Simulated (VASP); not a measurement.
Given:

```
Te
1.0
    2.01943    -3.49776     0.00000
    2.01943     3.49776     0.00000
    0.00000     0.00000     5.96738
Te
3
Direct
  0.00000   0.29718   0.66667
  0.70282   0.70282   0.00000
  0.29718   0.00000   0.33333
```

Computed with r2SCAN meta-GGA, VASP's PBE PAW potentials (set 64) (plane waves; VASP 6.6.1). Settings: 500 eV cut-off, 9×9×5 Γ-centred mesh, first-order Methfessel-Paxton smearing of 0.10 eV, potentials Te.

**Question.** The cell above is already compressed to about 10 GPa. Its ions, shape and volume are relaxed further at an external pressure of 10.0 GPa. Predict the relaxed structure.

**Answer.** 
```
Te
1.0
    2.02486    -3.50717     0.00000
    2.02486     3.50717     0.00000
    0.00000     0.00000     5.94603
Te
3
Cartesian
  2.62749  -2.46339   3.96402
  2.84448   0.00000   0.00000
  2.62749   2.46339   1.98201
```
Space group P3_121 (152), at a tolerance of 0.03 Å.

**Question.** How do energy and volume change from the first to the last step?

**Answer.** The energy (σ→0) changes by -3.3 meV/atom and the volume by +0.2 %, in 5 ionic steps.

```
step  E(σ→0) (eV)  max force (eV/Å)  pressure (GPa)  volume (Å³)
----  -----------  ----------------  --------------  -----------
1        -75.7212             0.014           10.05        84.30
2        -75.7278             0.009            9.98        84.40
3        -75.7355             0.003            9.89        84.53
4        -75.7220             0.010           10.17        84.31
5        -75.7310             0.006            9.99        84.45
```

The compound is Te in the trig structure. This run relaxes it under an external pressure of 10 GPa, from a cell already compressed to about that pressure, so the changes are only what was left to relax. Real tellurium leaves the trigonal phase below this pressure, so the structure here is a hypothetical continuation of it. Symmetry was kept, so distortions that lower it aren't found.
